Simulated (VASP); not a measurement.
Given:

```xyz
8
Lattice="11.1961 0.0000 0.0000 0.0000 3.8246 0.0000 0.0000 0.0000 4.5758" Properties=species:S:1:pos:R:3 pbc="T T T"
Ge     1.4405     0.9561     0.5291
Ge     9.7556     2.8684     4.0467
Ge     4.1576     2.8684     2.8170
Ge     7.0385     0.9561     1.7588
Se     9.5240     0.9561     2.3504
Se     1.6721     2.8684     2.2255
Se     7.2701     2.8684     0.0624
Se     3.9260     0.9561     4.5134
```

Calculation: r2SCAN meta-GGA, VASP's PBE PAW potentials (set 64) (plane waves; VASP). Settings: 400 eV cut-off, 3×7×6 Γ-centred mesh, tetrahedra with Blöchl corrections, potentials Ge_d Se.

Task: Tabulate the total density of states (states/eV per cell) against energy (eV; zero at the valence-band maximum or, without a gap, the Fermi level).

Result: 
(E (eV), DOS (states/eV)): (-9.92, 0.00); (-9.71, 0.00); (-9.40, 0.00); (-9.19, 0.00); (-8.97, 0.00); (-8.66, 5.45); (-8.45, 6.52); (-8.24, 5.76); (-7.92, 2.80); (-7.71, 3.91); (-7.50, 2.12); (-7.18, 1.59); (-6.97, 1.26); (-6.76, 1.06); (-6.44, 0.89); (-6.23, 0.84); (-6.02, 0.54); (-5.81, 0.20); (-5.50, 0.00); (-5.29, 0.01); (-5.07, 0.30); (-4.76, 3.51); (-4.55, 3.83); (-4.34, 4.95); (-4.02, 4.93); (-3.81, 6.11); (-3.60, 5.92); (-3.28, 4.77); (-3.07, 5.21); (-2.86, 6.75); (-2.54, 5.24); (-2.33, 5.35); (-2.12, 5.96); (-1.81, 4.57); (-1.60, 3.36); (-1.39, 5.45); (-1.07, 6.52); (-0.86, 5.16); (-0.65, 4.21); (-0.33, 2.17); (-0.12, 0.31); (0.09, 0.00); (0.41, 0.00); (0.62, 0.00); (0.83, 0.00); (1.04, 0.00); (1.36, 0.77); (1.57, 2.04); (1.78, 3.38); (2.09, 3.76); (2.30, 4.85); (2.51, 6.40); (2.83, 6.44); (3.04, 6.10); (3.25, 5.75); (3.57, 8.36); (3.78, 5.97); (3.99, 5.40); (4.31, 2.49); (4.52, 2.06)
Within 2 eV below the valence-band maximum the largest weight inside VASP's projection spheres is Se p, then Ge p.

The structure comes from a computed database's GeSe entry (Pnma); how it stands against other phases isn't given here. It was relaxed first.
